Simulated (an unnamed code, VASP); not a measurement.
# InS in two plane-wave programs

Wanted: the spread between two codes on one cell, functional and k mesh. The cell is taken from a series of runs on this material, whose earlier steps may have relaxed, scaled, displaced or heated it; both programs get it as it stands.

Program: the unnamed code. Level of theory: plane waves, with VASP 6.6.1 beside it; PBE. Results are calculated unless marked as measured.

## (1) Set-up

The cell holds 8 atoms: 4 In and 4 S. Its edges and angles: a = 3.879 Å, b = 3.879 Å, c = 49.800 Å, α = 90.0°, β = 90.0°, γ = 120.0°. Vacuum lies along c.

## (2) the unnamed code: single point, PBE, pair 1

The unnamed code runs on its PAW soft_1 files.

A single point takes one fixed geometry, so differences don't come from the geometry; what else differs is listed under the comparison.

input.yaml

```yaml
crystal:
  lattice:
    - [3.8785690487, 0.0, 0.0]
    - [-1.9392845244, 3.3589393265, 0.0]
    - [0.0, 0.0, 49.8]
  atoms:
    - { symbol: In, position: [0.3333333333, 0.6666666667, 0.4467354628] }
    - { symbol: In, position: [0.3333333333, 0.6666666667, 0.390549983] }
    - { symbol: S, position: [0.6666666667, 0.3333333333, 0.470502757] }
    - { symbol: S, position: [0.6666666667, 0.3333333333, 0.3666339548] }
    - { symbol: In, position: [0.6666666667, 0.3333333333, 0.609450017] }
    - { symbol: In, position: [0.6666666667, 0.3333333333, 0.5532645372] }
    - { symbol: S, position: [0.3333333333, 0.6666666667, 0.6333660452] }
    - { symbol: S, position: [0.3333333333, 0.6666666667, 0.529497243] }
  periodic: [true, true, false]
kpoints:
  mp_grid: { grid: [9, 9, 1] }
hamiltonian:
  xc: pbe
  pseudopotentials: { kind: paw, paw: { folder: soft_1 } }
scf:
  occupations: { method: fixed }
  n_extra_bands: 6
output:
  eigenvalues: true
  forces: true
  stress: true
  band_densities: [{ e_range: [-0.08, 0] }, { e_range: [1.33, 1.46] }]
  volumetric_format: npy
```

Run with:

```bash
dft run input.yaml --threads 8 --pin off --max-ram 17510MiB --backend cpu --events-out ev --progress --plain --runs-dir out
```

Numbers of over 12 decimals in the logs are rounded to 6 here.

Log:

```text
scf.n_extra_bands = 6 over 38 filled bands (N_el = 76.0): the run solves 44 bands
Engine: dft, aarch64-unknown-linux-gnu
Pseudopotentials: kind: paw
Pseudopotential: In, paw, valence charge 13, recommended cutoff 420 eV (normal), soft_1/In.paw
Pseudopotential: S, paw, valence charge 6, recommended cutoff 420 eV (normal), soft_1/S.paw
Functional definition: PBE
  parameter kappa = 0.804
  parameter beta = 0.066725
  exchange = pbe_x(kappa = kappa, mu = beta*pi^2/3)
  correlation = pbe_c(beta = beta)
Crystal: 8 atoms, lattice volume = 648.788 Å³
Basis set: ecut = 420 eV, 12815 PW (Γ), exchange–correlation on 54×54×720 points (8 copies of the dense FFT grid, shifted against one another)
Bands: 44, of which v1, the nominal top of the filled ones, is band 38 counted from 1 (37 counted from 0)
Symmetry: 12 space group operations
Space group: P-3m1 (ITA 164), of the structure as read, at distance tolerance 8.7e-5 Å
k-points: 12 of 81
Non-local potential: In, projectors of the file, l = 0: 2, l = 1: 2, l = 2: 2, l = 3: 1
Non-local potential: S, projectors of the file, l = 0: 2, l = 1: 2, l = 2: 1
PAW form: soft (Blöchl's): semilocal exchange-correlation on the pseudo side does not see the compensation charge
PAW one-centre angular grid: In, 590 points (default); XC on 64 Gauss nodes
PAW one-centre angular grid: S, 110 points (default); XC on 64 Gauss nodes
Initial density: superposition of atomic densities (neutral atoms: chi_scale 0, normalization atom)
Initial wavefunctions: pseudopotential atomic-orbital guess
Functional: x = pbe(κ = 0.804, μ = 0.219515), c = pbe(β = 0.066725)
SCF iter   1: F=—  HF=-26005.720456 eV  |F-HF|=—  |Δ(HF+E_count)|=         —  Δρ=2.18e-2  dr2=6.54e0  ethr=3.10e-3  ⟨swp⟩=7.2  Hψ=2525  notcnv=0  defer=42
preconditioner: auto → Resta (q_TF=auto, 1.908 Å⁻¹)  ε∞=2.0  [insulator: Δε(μ)=1.659 eV  Ē_g=12.697 eV  n_scr=60 (ndim 8)  ℏωp=12.7 eV  f_vac=0.659  ε∞_Penn≈2.0  vacuum switching on, ρ_ref=1.2e-2 e/Å³]
SCF iter   2: F=—  HF=-26004.263065 eV  |F-HF|=—  |Δ(HF+E_count)|=    1.46e0  Δρ=1.05e-2  dr2=1.21e0  ethr=3.10e-3  ⟨swp⟩=4.9  Hψ=1487  notcnv=0  defer=32
SCF iter   3: F=—  HF=-26004.106904 eV  |F-HF|=—  |Δ(HF+E_count)|=   1.56e-1  Δρ=5.47e-3  dr2=1.88e-1  ethr=1.59e-3  ⟨swp⟩=4.6  Hψ=1127  notcnv=0  defer=44
SCF iter   4: F=—  HF=-26004.104388 eV  |F-HF|=—  |Δ(HF+E_count)|=   2.52e-3  Δρ=2.24e-3  dr2=5.15e-2  ethr=2.48e-4  ⟨swp⟩=3.2  Hψ=907  notcnv=0  defer=48
SCF iter   5: F=—  HF=-26004.110157 eV  |F-HF|=—  |Δ(HF+E_count)|=   5.77e-3  Δρ=1.13e-3  dr2=8.26e-2  ethr=6.78e-5  ⟨swp⟩=5.4  Hψ=1111  notcnv=0  defer=48
SCF iter   6: F=—  HF=-26004.101615 eV  |F-HF|=—  |Δ(HF+E_count)|=   8.54e-3  Δρ=2.70e-4  dr2=1.29e-3  ethr=6.78e-5  ⟨swp⟩=3.6  Hψ=677  notcnv=0  defer=48
SCF iter   7: F=—  HF=-26004.102155 eV  |F-HF|=—  |Δ(HF+E_count)|=   5.41e-4  Δρ=2.11e-4  dr2=7.40e-4  ethr=1.70e-6  ⟨swp⟩=3.5  Hψ=1482  notcnv=0  defer=48
SCF iter   8: F=—  HF=-26004.102047 eV  |F-HF|=—  |Δ(HF+E_count)|=   1.08e-4  Δρ=1.30e-4  dr2=2.99e-4  ethr=9.73e-7  ⟨swp⟩=2.2  Hψ=778  notcnv=0  defer=48
SCF iter   9: F=—  HF=-26004.101994 eV  |F-HF|=—  |Δ(HF+E_count)|=   5.34e-5  Δρ=1.92e-5  dr2=8.25e-6  ethr=3.94e-7  ⟨swp⟩=3.0  Hψ=1048  notcnv=0  defer=48
SCF iter  10: F=—  HF=-26004.101995 eV  |F-HF|=—  |Δ(HF+E_count)|=   1.07e-6  Δρ=4.19e-6  dr2=2.18e-7  ethr=1.09e-8  ⟨swp⟩=3.3  Hψ=1299  notcnv=0  defer=48
SCF iter  11: F=-26004.101995 eV  HF=-26004.101995 eV  |F-HF|=1.84e-8  |Δ(HF+E_count)|=   1.15e-8  Δρ=1.46e-6  dr2=3.06e-8  ethr=1.32e-10  ⟨swp⟩=23.8  Hψ=4140  notcnv=0
SCF 1 converged in 11 iterations: F = -26004.101995 eV  dr2 = 3.06e-8
  greatest PAW one-centre occupation: 0.982 electrons in one spin orbital (limit 2), on the In atom at site 4 (counted from 0), in its partial waves of l = 2
SCF converged after 11 iterations
Free energy (F): -26004.101995 eV
Harris-Foulkes:  -26004.101995 eV  (|F-HF|=1.84e-8)
Internal energy: -26004.101995 eV  (E = F + TS)
E sigma→0 (E₀):  -26004.101995 eV
Fermi energy:    -6.119351 eV
--- Per-component energies (eV) ---
  E_band       = -1194.368919
  E_kinetic    = 1293.876902
  E_local      = -297725.569436  (includes V_loc(G=0)·N_el)
  E_nonlocal   = 1447.257324
  E_hartree    = 147812.485903
  E_xc         = -924.411693
  E_vxc        = -684.424915  (∫ρ·V_xc dr)
  E_paw        = -19273.661686  (= ΣΔE_a)
  E_vpaw       = -1150.452402  (= ΣTr[D̂ρ^β])
  E_aug_tail   = 0.000585  (compensation charges beyond the density's cutoff)
  E_ewald      = 141365.920107
  E_smearing   = -0.000000  (= −TS)
  E_closure    = 0.000000  (closes the sum)
  Σ components = -26004.101995   (vs F -26004.101995, Δ=0.00e0)
--- Forces (eV/Å), atoms counted from 1 ---
  atom   1  In    -0.00000000    -0.00000000    -0.00854885
  atom   2  In     0.00000000    -0.00000000    -0.06772226
  atom   3  S      0.00000000     0.00000000    -0.01594569
  atom   4  S     -0.00000000     0.00000000    -0.07299329
  atom   5  In     0.00000000     0.00000000     0.06772226
  atom   6  In     0.00000000     0.00000000     0.00854885
  atom   7  S      0.00000000    -0.00000000     0.07299329
  atom   8  S      0.00000000    -0.00000000     0.01594569
  max |Σ_I F_I| component: 2.08e-17 eV/Å
--- 2D stress c σ (N/m, compression-positive) ---
        2.548637      -0.000000       0.000000
       -0.000000       2.548637       0.000000
        0.000000       0.000000       0.000000
  P = ½ c Tr σ = 2.5486 N/m
--- Band table (eV; the first three rows and the last of 12) ---
  k-point 0: bands = [... 34 lower, -7.0558, -7.0558, -6.8149, -6.1550, -4.7350, -4.1867, -3.1732, -3.0886, ... 2 higher]
  k-point 1: bands = [... 34 lower, -7.2218, -7.1706, -6.6192, -6.1194, -4.1860, -3.8239, -2.6556, -2.5578, ... 2 higher]
  k-point 2: bands = [... 34 lower, -7.5182, -7.4455, -6.5185, -6.2629, -3.5203, -3.4294, -2.9722, -2.7729, ... 2 higher]
  k-point 11: bands = [... 34 lower, -7.8609, -7.8609, -7.2229, -7.2229, -3.8154, -3.5647, -2.8798, -2.8798, ... 2 higher]
--- Band densities, each state counted as filled ---
  window                                       electrons  max residual (eV)  cut levels
  e_range: [-0.08, 0]                           0.320988             1.7e-6           0
  e_range: [1.33, 1.46]                         0.024691             1.9e-4           0
```

Elapsed: 5.2 s, on 8 threads of Arm Neoverse V2, shared host; peak memory 1.6 GiB.

Reading the cycles: dr2 is the Hartree energy of the density residual (eV), the measure of convergence; HF is the Harris–Foulkes estimate of the energy, which meets the free energy F at convergence.

## (3) VASP: single point, PBE, pair 1

The same cell, functional and mesh now go to VASP, with its own data sets.

Lines of VASP's logs that name or quote its potential files are left out.

INCAR

```
SYSTEM = InS
PREC = Accurate
ENCUT = 400
EDIFF = 1E-06
NELM = 120
ISMEAR = 0
SIGMA = 0.01
LREAL = .FALSE.
ALGO = Normal
GGA = PE
NBANDS = 47
LORBIT = 11
LWAVE = .FALSE.
LCHARG = .FALSE.
ISIF = 2
LDIPOL = .TRUE.
IDIPOL = 3
DIPOL = 0.5 0.5 0.5
LVHAR = .TRUE.
LASPH = .TRUE.
GGA_COMPAT = .FALSE.
EFERMI = MIDGAP
NELMDL = -8
KPAR = 2
```

POSCAR

```
InS
1.0
    3.8785690487      0.0000000000      0.0000000000
   -1.9392845244      3.3589393265      0.0000000000
    0.0000000000      0.0000000000     49.8000000000
In S
4 4
Direct
    0.3333333333      0.6666666667      0.4467354628
    0.3333333333      0.6666666667      0.3905499830
    0.6666666666      0.3333333334      0.6094500170
    0.6666666666      0.3333333334      0.5532645372
    0.6666666666      0.3333333334      0.4705027570
    0.6666666666      0.3333333334      0.3666339548
    0.3333333333      0.6666666667      0.6333660452
    0.3333333333      0.6666666667      0.5294972430
```

KPOINTS

```
Automatic mesh
0
Gamma
9 9 1
0 0 0
```

The projector-augmented-wave data sets are In_d and S (PBE family, release 64).

Run with:

```bash
mpirun -np 2 vasp_std
```

Log:

```text
[banner, memory and clock lines left out]
running    2 mpi-ranks, on    1 nodes
 distrk:  each k-point on    1 cores,    2 groups
 distr:  one band on    1 cores,    1 groups

 POSCAR found type information on POSCAR InS
 POSCAR found :  2 types and       8 ions
 LDA part: xc-table for (Slater+PW92), standard interpolation
 POSCAR, INCAR and KPOINTS ok, starting setup
 FFT: planning ... GRIDC
 FFT: planning ... GRID_SOFT
 FFT: planning ... GRID
 WAVECAR not read
 entering main loop
       N       E                     dE             d eps       ncg     rms          rms(c)
DAV:   1     0.613870845021E+03    0.61387E+03   -0.28215E+04  1368   0.112E+03
DAV:   2     0.477219900508E+02   -0.56615E+03   -0.55547E+03  1329   0.312E+02
DAV:   3    -0.298753102184E+02   -0.77597E+02   -0.76855E+02  1488   0.148E+02
DAV:   4    -0.324147212169E+02   -0.25394E+01   -0.25310E+01  1355   0.314E+01
DAV:   5    -0.325175738653E+02   -0.10285E+00   -0.10284E+00  1641   0.601E+00
DAV:   6    -0.325214403160E+02   -0.38665E-02   -0.38664E-02  1732   0.101E+00
DAV:   7    -0.325215528325E+02   -0.11252E-03   -0.11252E-03  1801   0.158E-01
DAV:   8    -0.325215554382E+02   -0.26056E-05   -0.26057E-05  1721   0.253E-02    0.131E+01
DAV:   9    -0.308875062629E+02    0.16340E+01   -0.31928E+00  1490   0.227E+01    0.902E+00
DAV:  10    -0.309310106363E+02   -0.43504E-01   -0.19373E+00  1598   0.781E+00    0.203E+00
DAV:  11    -0.308926464857E+02    0.38364E-01   -0.24454E-01  1677   0.518E+00    0.203E+00
DAV:  12    -0.308957223205E+02   -0.30758E-02   -0.35989E-02  1370   0.920E-01    0.104E+00
DAV:  13    -0.308960262575E+02   -0.30394E-03   -0.64972E-03  1531   0.852E-01    0.588E-01
DAV:  14    -0.308960482462E+02   -0.21989E-04   -0.29476E-03  1605   0.434E-01    0.127E-01
[...]
DAV:  22    -0.308962804141E+02   -0.11246E-04   -0.19949E-07   827   0.453E-03    0.269E-03
DAV:  23    -0.308963275508E+02   -0.47137E-04   -0.17690E-06   934   0.124E-02    0.400E-03
DAV:  24    -0.308963440221E+02   -0.16471E-04   -0.95456E-07   978   0.485E-03    0.583E-03
DAV:  25    -0.308963465657E+02   -0.25436E-05   -0.11935E-07   788   0.521E-03    0.364E-03
DAV:  26    -0.308963496011E+02   -0.30354E-05   -0.10951E-07   851   0.304E-03    0.137E-03
DAV:  27    -0.308963518010E+02   -0.21999E-05   -0.51548E-08   820   0.179E-03    0.860E-04
DAV:  28    -0.308963537589E+02   -0.19578E-05   -0.28968E-08   781   0.106E-03    0.274E-04
DAV:  29    -0.308963543809E+02   -0.62201E-06   -0.13455E-08   767   0.985E-04
   1 F= -.30896354E+02 E0= -.30896354E+02  d E =0.000000E+00
```

From OUTCAR (step 3):

```text
ion  position               nearest neighbor table
   1  0.333  0.667  0.447-   5 2.53   5 2.53   5 2.53   2 2.80
   2  0.333  0.667  0.391-   6 2.54   6 2.54   6 2.54   1 2.80
   3  0.667  0.333  0.609-   7 2.54   7 2.54   7 2.54   4 2.80
   4  0.667  0.333  0.553-   8 2.53   8 2.53   8 2.53   3 2.80
   5  0.667  0.333  0.471-   1 2.53   1 2.53   1 2.53
   6  0.667  0.333  0.367-   2 2.54   2 2.54   2 2.54
   7  0.333  0.667  0.633-   3 2.54   3 2.54   3 2.54
   8  0.333  0.667  0.529-   4 2.53   4 2.53   4 2.53

  LATTYP: Found a hexagonal cell.
 ALAT       =     3.8785690487
 C/A-ratio  =    12.8397868840

 Subroutine GETGRP returns: Found 12 space group operations
 (whereof 12 operations were pure point group operations)

The static configuration has the point symmetry D_3d.

 Found     12 irreducible k-points:

   k-points           NKPTS =     12   k-points in BZ     NKDIM =     12   number of bands    NBANDS=     47

   dimension x,y,z NGX =    28 NGY =   28 NGZ =  336
   dimension x,y,z NGXF=    56 NGYF=   56 NGZF=  672

   ENCUT  =  400.0 eV  29.40 Ry    5.42 a.u.   6.32  6.32 81.21*2*pi/ulx,y,z

   NELECT =      76.0000    total number of electrons

 k-points in reciprocal lattice and weights: Automatic mesh
   0.00000000  0.00000000  0.00000000       0.012
   0.11111111 -0.00000000  0.00000000       0.074
   0.22222222  0.00000000  0.00000000       0.074
   0.33333333  0.00000000  0.00000000       0.074
   0.44444444  0.00000000  0.00000000       0.074
   0.11111111  0.11111111  0.00000000       0.074
   0.22222222  0.11111111  0.00000000       0.148
   0.33333333  0.11111111  0.00000000       0.148
   0.44444444  0.11111111  0.00000000       0.074
   0.22222222  0.22222222  0.00000000       0.074
   0.33333333  0.22222222  0.00000000       0.148
   0.33333333  0.33333333  0.00000000       0.025

 dipolmoment           0.000000      0.000000     -0.000000 electrons x Angstroem

 average (electrostatic) potential at core
       1-103.4225       2-103.3999       3-103.3999       4-103.4225       5 -93.6432
       6 -93.5952       7 -93.5952       8 -93.6432

 E-fermi :  -2.0631

 k-point     1 :       0.0000    0.0000    0.0000
  band No.  band energies     occupation
    ...
     34      -3.7329      2.00000
     35      -3.6948      2.00000
     36      -3.6948      2.00000
     37      -3.4514      2.00000
     38      -2.7962      2.00000
     39      -1.3646      0.00000
     40      -0.8169      0.00000
     41       0.1893      0.00000
     42       0.2704      0.00000
     43       2.4980      0.00000
    ...

 k-point     2 :       0.1111   -0.0000    0.0000
  band No.  band energies     occupation
    ...
     34      -3.8942      2.00000
     35      -3.8606      2.00000
     36      -3.8095      2.00000
     37      -3.2577      2.00000
     38      -2.7615      2.00000
     39      -0.8168      0.00000
     40      -0.4545      0.00000
     41       0.7070      0.00000
     42       0.8025      0.00000
     43       1.8432      0.00000
    ...

 k-point     3 :       0.2222    0.0000    0.0000
  band No.  band energies     occupation
    ...
     34      -4.2071      2.00000
     35      -4.1568      2.00000
     36      -4.0842      2.00000
     37      -3.1575      2.00000
     38      -2.9051      2.00000
     39      -0.1524      0.00000
     40      -0.0616      0.00000
     41       0.3939      0.00000
     42       0.5937      0.00000
     43       1.9352      0.00000
    ...

  Total        1.9347285      1.9347285      1.7242622     -0.0000000      0.0000000      0.0000000
  in kB        4.7777959      4.7777959      4.2580511     -0.0000000      0.0000000      0.0000000
  external PRESSURE =       4.6045476 kB  Pullay stress =       0.0000000 kB

  energy-cutoff  :      400.00
  volume of cell :      648.79
      direct lattice vectors                 reciprocal lattice vectors
     3.878569049  0.000000000  0.000000000     0.257827046  0.148856514  0.000000000
    -1.939284524  3.358939326  0.000000000     0.000000000  0.297713029  0.000000000
     0.000000000  0.000000000 49.800000000     0.000000000  0.000000000  0.020080321

 POSITION                                       TOTAL-FORCE (eV/Angst)
 -----------------------------------------------------------------------------------
     -0.00000      2.23929     22.24743        -0.000000      0.000000     -0.013456
     -0.00000      2.23929     19.44939        -0.000000     -0.000000     -0.063153
      1.93928      1.11965     30.35061        -0.000000      0.000000      0.063153
      1.93928      1.11965     27.55257         0.000000     -0.000000      0.013456
      1.93928      1.11965     23.43104        -0.000000      0.000000     -0.012395
      1.93928      1.11965     18.25837        -0.000000     -0.000000     -0.076351
     -0.00000      2.23929     31.54163        -0.000000     -0.000000      0.076351
     -0.00000      2.23929     26.36896        -0.000000     -0.000000      0.012395
 -----------------------------------------------------------------------------------
    total drift:                                0.000001     -0.000001     -0.000000

  FREE ENERGIE OF THE ION-ELECTRON SYSTEM (eV)
  ---------------------------------------------------
  free  energy   TOTEN  =       -30.8963543809 eV

  energy  without entropy=      -30.8963543809  energy(sigma->0) =      -30.89635438

 vacuum level on the upper side and lower side of the slab         3.346         3.346

 total charge
# of ion       s       p       d       tot
------------------------------------------
    1        0.840   0.675   9.897  11.412
    2        0.839   0.672   9.896  11.408
    3        0.839   0.672   9.896  11.408
    4        0.840   0.675   9.897  11.412
    5        1.353   2.350   0.000   3.703
    6        1.351   2.349   0.000   3.700
    7        1.351   2.349   0.000   3.700
    8        1.353   2.350   0.000   3.703
--------------------------------------------------
tot          8.769  12.092  39.586  60.447

[... 3 further parts left out ...]
```

## (4) Comparison

Known differences besides the potentials themselves: fixed occupations in the unnamed code, narrow Gaussian smearing in VASP; the unnamed code cuts the interaction across the vacuum, VASP repeats the sheet with a dipole correction (LDIPOL); the cutoff is 420 eV in the unnamed code and 400 eV in VASP. Total energies have different zeros and are not compared.

The two programs side by side:

| quantity | unnamed code | VASP | difference |
| --- | --- | --- | --- |
| gap on the k mesh (eV) | 1.384 | 1.397 | -0.013 |

Forces (eV/Å; atoms numbered as in POSCAR):

| atom | unnamed code x, y, z | VASP x, y, z |
| --- | --- | --- |
| In1 | 0.000, 0.000, -0.009 | 0.000, 0.000, -0.013 |
| In2 | 0.000, 0.000, -0.068 | 0.000, 0.000, -0.063 |
| In3 | 0.000, 0.000, 0.068 | 0.000, 0.000, 0.063 |
| In4 | 0.000, 0.000, 0.009 | 0.000, 0.000, 0.013 |
| S5 | 0.000, 0.000, -0.016 | 0.000, 0.000, -0.012 |
| S6 | 0.000, 0.000, -0.073 | 0.000, 0.000, -0.076 |
| S7 | 0.000, 0.000, 0.073 | 0.000, 0.000, 0.076 |
| S8 | 0.000, 0.000, 0.016 | 0.000, 0.000, 0.012 |

The forces differ by 2.4 meV/Å r.m.s., which is 8.3 % of the r.m.s. force of 0.029 eV/Å (both taken over all components). A gap on the mesh is an upper bound, since the band edges may lie between its points. Where the cell holds vacuum, a pressure given here is an average over it and none of the material.

## (5) the unnamed code: single point, PBE, pair 2

With cell and atoms fixed, the geometry can't cause a difference; cores, projectors, grids and the points listed under the comparison can.

The cell is taken from a series of runs on this material, whose earlier steps may have relaxed, scaled, displaced or heated it; both programs get it as it stands.

Edit input.yaml of step 2 so:

```diff
@@ -16,3 +16,10 @@
 kpoints:
-  mp_grid: { grid: [9, 9, 1] }
+  mp_grid: { grid: [6, 6, 1] }
+  band_path:
+    path:
+      - [0, 0, 0]
+      - [0.5, 0, 0]
+      - [0.3333333333333, 0.3333333333333, 0]
+      - [0, 0, 0]
+    npoints: 10
 hamiltonian:
@@ -21,3 +28,3 @@
 scf:
-  occupations: { method: fixed }
+  occupations: { method: fermi_dirac, width: 0.02 }
   n_extra_bands: 6
@@ -27,3 +34,5 @@
   stress: true
-  band_densities: [{ e_range: [-0.08, 0] }, { e_range: [1.33, 1.46] }]
+  write_density: true
+  write_potential: true
+  elf: true
   volumetric_format: npy
```

Run with:

```bash
dft run input.yaml --threads 8 --pin off --max-ram 17510MiB --backend cpu --events-out ev --progress --plain --runs-dir out
```

Log:

```text
[...]
Crystal: 8 atoms, lattice volume = 648.788 Å³
Basis set: ecut = 420 eV, 12815 PW (Γ), exchange–correlation on 54×54×720 points (8 copies of the dense FFT grid, shifted against one another)
Bands: 44, of which v1, the nominal top of the filled ones, is band 38 counted from 1 (37 counted from 0)
Symmetry: 12 space group operations
[...]
k-points: 7 of 36
[...]
k-point 0: bands = [... 34 lower, -7.0532, -7.0532, -6.8132, -6.1533, -4.7335, -4.1851, -3.1717, -3.0871, ... 2 higher]
  k-point 1: bands = [... 34 lower, -7.3568, -7.2942, -6.5514, -6.1543, -3.7968, -3.5717, -2.5451, -2.3974, ... 2 higher]
  k-point 2: bands = [... 34 lower, -7.8168, -7.7298, -6.7239, -6.6327, -3.7974, -3.5594, -3.4835, -3.3468, ... 2 higher]
  k-point 6: bands = [... 34 lower, -7.8590, -7.8590, -7.2214, -7.2214, -3.8141, -3.5634, -2.8782, -2.8782, ... 2 higher]
[key lines of the parts left out:]
SCF converged after 11 iterations
Free energy (F): -26004.095283 eV
Fermi energy:    -5.424372 eV
P = ½ c Tr σ = 2.5823 N/m
```

Run time: 6.4 s. Hardware: 8 threads of Arm Neoverse V2, shared host; peak memory 1.5 GiB.

(Part 1 of 2 ends here.)

[Lines on the potential files, build, host, timing and source positions are cut from VASP's logs without a mark.]

[Logs are printed without paths, hosts, clocks, repeated set-up lines and the standing remarks that a program may print on its own settings, such as how far it seeks lower states.]

[Hosts, paths, dates, database ids (printed as entryN), source tags and the programs' standing remarks are cut or masked in the printed files.]

[VASP runs that did not converge can be left out without a line of their own.]
